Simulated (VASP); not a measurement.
# Zr5Cu5Ag6 in VASP: further runs, part 3 of 3

VASP 6.6.1. Earlier steps stand in the parts before.

### Step 7. Molecular dynamics, PBE

Input file INCAR:

```
SYSTEM = Zr5Cu5Ag6
PREC = Normal ; ENCUT = 350
EDIFF = 1E-5 ; ISMEAR = -1
SIGMA = 0.05 ; LREAL = Auto
LASPH = .TRUE. ; NELM = 120
ALGO = Normal ; ISIF = 2
LWAVE = .FALSE. ; LCHARG = .FALSE.
GGA = PE ; ISYM = -1
IBRION = 0 ; NSW = 40
POTIM = 3.0 ; TEBEG = 300.0
TEEND = 300.0 ; NELMIN = 4
RANDOM_SEED = 15791 0 0 ; MDALGO = 3
LANGEVIN_GAMMA = 30 30 30 ; GGA_COMPAT = .FALSE.
MAXMIX = 40
```

Input file KPOINTS:

```
explicit points
1
Reciprocal
  0.25000000   0.25000000   0.25000000 1
```

Input file POSCAR:

```
Zr5Cu5Ag6
1.0
    6.4823510000      0.1220010000      0.2142500000
    0.1220010000      6.7363030000     -0.0651200000
    0.2142500000     -0.0651200000      6.3738650000
Ag Zr Cu
6 5 5
Direct
    0.8110151899      0.6315037993      0.2360505731
    0.0854724942      0.5606621014      0.9022453001
    0.8450922360      0.2748188070      0.7183402869
    0.3277059712      0.7523990947      0.1247223143
    0.2683317325      0.2086592783      0.7243880492
    0.5213699041      0.4630618747      0.9179185014
    0.1128600240      0.4607769198      0.4093613279
    0.3381064887      0.2065282822      0.1509602959
    0.5769574322      0.9809335750      0.4116161137
    0.6469871722      0.9371791666      0.9034453716
    0.0474730824      0.9664896980      0.4481523190
    0.0190844885      0.9842439838      0.9565370146
    0.8161067244      0.6633384493      0.6485897046
    0.5381018226      0.4062925153      0.4403163665
    0.3492893735      0.6984592851      0.6691678885
    0.7845557758      0.2227339194      0.1822253907
```

Potentials or basis: VASP PAW PBE potentials, release 64 (Ag, Zr_sv, Cu).

Started as:

```bash
$ cat potpaw_PBE.64/Ag/POTCAR potpaw_PBE.64/Zr_sv/POTCAR potpaw_PBE.64/Cu/POTCAR > POTCAR
$ mpirun -np 1 vasp_std > vasp.out
```

OUTCAR:

```text
SYSTEM = Zr5Cu5Ag6
   PREC = Normal
   ENCUT = 350
   EDIFF = 1E-5
   ISMEAR = -1
   LREAL = Auto
   LASPH = .TRUE.
   NELM = 120
   ISIF = 2
   GGA = PE
   ISYM = -1
   IBRION = 0
   NSW = 40
   POTIM = 3.0
   TEBEG = 300.0
   NELMIN = 4

 ion  position               nearest neighbor table
   1  0.811  0.632  0.236-   7 2.56  13 2.64  14 2.66   2 2.71  16 2.78   9 2.92   6 3.08  11 3.11
                            10 3.19   4 3.34   4 3.51
   2  0.085  0.561  0.902-  15 2.42  13 2.55   4 2.55   1 2.71   5 2.80   3 2.81  12 2.88   6 2.89
                             7 3.19   7 3.33   8 3.33  10 3.74
   3  0.845  0.275  0.718-   6 2.65  13 2.67  12 2.76   5 2.77   2 2.81   7 2.88  14 2.88  10 2.89
                            11 2.89  16 2.99   9 3.37
   4  0.328  0.752  0.125-   2 2.55   6 2.57  10 2.77  12 2.78  15 2.91   9 2.97  11 2.97   7 3.02
                             8 3.06   1 3.34   1 3.51   8 3.68
   5  0.268  0.209  0.724-  12 2.65   6 2.75   3 2.77   8 2.79   2 2.80  14 2.82  11 2.87   7 2.87
                             9 3.08  10 3.29   8 3.65
   6  0.521  0.463  0.918-  15 2.55   4 2.57   8 2.57   3 2.65   5 2.75  13 2.88   2 2.89  16 2.94
                            14 3.06   1 3.08  10 3.33  10 3.60
   7  0.113  0.461  0.409-   1 2.56   8 2.68  13 2.69  14 2.79  15 2.84   5 2.87   3 2.88   4 3.02
                            16 3.13   2 3.19   2 3.33  11 3.38  11 3.42
   8  0.338  0.207  0.151-   6 2.57   7 2.68  14 2.69   9 2.78   5 2.79  16 2.92  12 2.93  10 3.00
                             4 3.06  11 3.10   2 3.33   5 3.65   4 3.68
[... 448 lines left out ...]
--------------------------------------- Ionic step       40  -------------------------------------------

 number of electron     180.9999866 magnetization

 Free energy of the ion-electron system (eV)
  ---------------------------------------------------
  ext. energy  EPLUGINS =         0.00000000
  ---------------------------------------------------
  free energy    TOTEN  =       -75.71638506 eV

  energy without entropy =      -75.61647784  energy(sigma->0) =      -75.66643145

 E-fermi :   8.6344     XC(G=0): -11.8310

 val. band max:        8.3401259556   @ k =   0.2500   0.2500   0.2500
 cond. band min:       8.6500029161   @ k =   0.2500   0.2500   0.2500
 fundamental gap:      0.3098769605
 Fermi energy:         8.6344293808

 k-point     1 :       0.2500    0.2500    0.2500
  band No.  band energies     occupation
      1     -40.5567      2.00000
      2     -40.3854      2.00000
      3     -40.3527      2.00000
      4     -40.1472      2.00000
      5     -40.0254      2.00000
      6     -18.8453      2.00000
[... 94 lines left out ...]
    101      10.5819      0.00000
    102      10.6629      0.00000
 [bands above 102 left out]

------------------------ aborting loop because EDIFF is reached ----------------------------------------

  FORCE on cell =-STRESS in cart. coord.  units (eV):
  Direction    XX          YY          ZZ          XY          YZ          ZX
  --------------------------------------------------------------------------------------
  -------------------------------------------------------------------------------------
  Total        6.7609142      8.1995787      5.5252755      1.0403359      2.7455550     -2.3606535
  in kB       38.9796785     47.2742190     31.8556715      5.9979991     15.8293460    -13.6102178
  external PRESSURE =      39.3698563 kB  Pullay stress =       0.0000000 kB
[... 37 lines left out ...]
  ENERGY OF THE ELECTRON-ION-THERMOSTAT SYSTEM (eV)
  ---------------------------------------------------
% ion-electron   TOTEN  =       -75.716385  see above
  kinetic energy EKIN   =         0.533199
  kin. lattice  EKIN_LAT=         0.000000  (temperature  257.81 K)
  nose potential ES     =         0.000000
  nose kinetic   EPS    =         0.000000
  ---------------------------------------------------
  total energy   ETOTAL =       -75.183186 eV
```

Run time: 13 min. Hardware: 1 thread of Intel Xeon Platinum 8259CL at 2.50GHz (Skylake/Cascade Lake), shared host; peak memory 0.21 GiB.

Step by step:
```tsv
step	potential energy change (eV)	largest force (eV/Å)	pressure (GPa)	volume (Å³)	temperature (K)
1	0.0000	2.3646	6.49	277.89	289
2	-0.0383	2.2828	6.39	277.89	327
3	-0.0966	2.1718	6.37	277.89	346
4	-0.1448	2.0720	6.19	277.89	344
5	-0.2026	1.9973	6.09	277.89	357
6	-0.2644	1.9045	5.98	277.89	402
7	-0.3356	1.8199	5.86	277.89	410
8	-0.4085	1.7741	5.70	277.89	340
9	-0.4710	1.7239	5.53	277.89	322
10	-0.5513	1.6541	5.40	277.89	334
11	-0.6292	1.5915	5.25	277.89	383
12	-0.7089	1.5183	5.09	277.89	439
13	-0.7804	1.4315	4.92	277.89	425
14	-0.8449	1.3457	4.77	277.89	442
15	-0.9013	1.3067	4.56	277.89	474
16	-0.9461	1.2810	4.51	277.89	425
17	-0.9822	1.2823	4.45	277.89	385
18	-1.0129	1.2978	4.29	277.89	359
19	-1.0454	1.3004	4.29	277.89	319
20	-1.0617	1.3409	4.21	277.89	309
21	-1.0720	1.3876	4.19	277.89	315
22	-1.0912	1.4179	4.08	277.89	326
23	-1.0991	1.4571	4.15	277.89	355
24	-1.1037	1.4747	4.07	277.89	394
25	-1.1080	1.4927	4.08	277.89	400
26	-1.1121	1.4896	4.08	277.89	371
27	-1.1156	1.4660	4.08	277.89	339
28	-1.1243	1.4431	4.05	277.89	324
29	-1.1387	1.4885	4.04	277.89	300
30	-1.1558	1.5484	4.01	277.89	307
31	-1.1733	1.5770	3.99	277.89	327
32	-1.1967	1.6203	3.99	277.89	320
33	-1.2227	1.5513	3.87	277.89	306
34	-1.2531	1.4616	3.92	277.89	319
35	-1.2852	1.3102	3.95	277.89	367
36	-1.3225	1.1852	3.93	277.89	431
37	-1.3627	1.0692	3.91	277.89	463
38	-1.3890	1.0323	3.89	277.89	442
39	-1.4074	1.0480	3.89	277.89	355
40	-1.4254	1.0478	3.94	277.89	258
```

Caveat: the cutoff is under 1.25 times the usual one of these potentials, so pressure, stress and relaxed cells hold a basis-set (Pulay) error.

### Step 8. Summary

```csv
task,cell,cutoff (eV),smearing,gap on the mesh (eV),pressure (GPa),largest force (eV/Å)
single point,"as given, atomic positions A",400,fermi-dirac 0.1396 eV,none,7.4,3.65
single point,"as given, atomic positions B",400,fermi-dirac 0.05 eV,none,4.7,1.66
single point,"as given, atomic positions C",400,fermi-dirac 0.05 eV,none,3.6,0.99
single point,"as given, atomic positions D",400,fermi-dirac 0.05 eV,none,4.0,1.34
molecular dynamics,"as given, atomic positions E",350,fermi-dirac 0.1396 eV,-,-,-
molecular dynamics,"as given, atomic positions F",350,fermi-dirac 0.05 eV,-,-,-
```

Alike in all rows: level PBE; potentials or basis VASP PAW PBE potentials, release 64 (Ag, Zr_sv, Cu); no spin polarisation; k mesh 1 × 1 × 1, shifted.

Caveats: the atoms stand as in a frame of molecular dynamics (at least some runs); the cutoff is under 1.25 times the usual one of these potentials, so pressure, stress and relaxed cells hold a basis-set (Pulay) error (at least some runs).

Total energies depend on the potentials used, so only differences within one code and one set of settings carry meaning.

The gap in the log of VASP goes by the Fermi energy; the results here count the filled bands.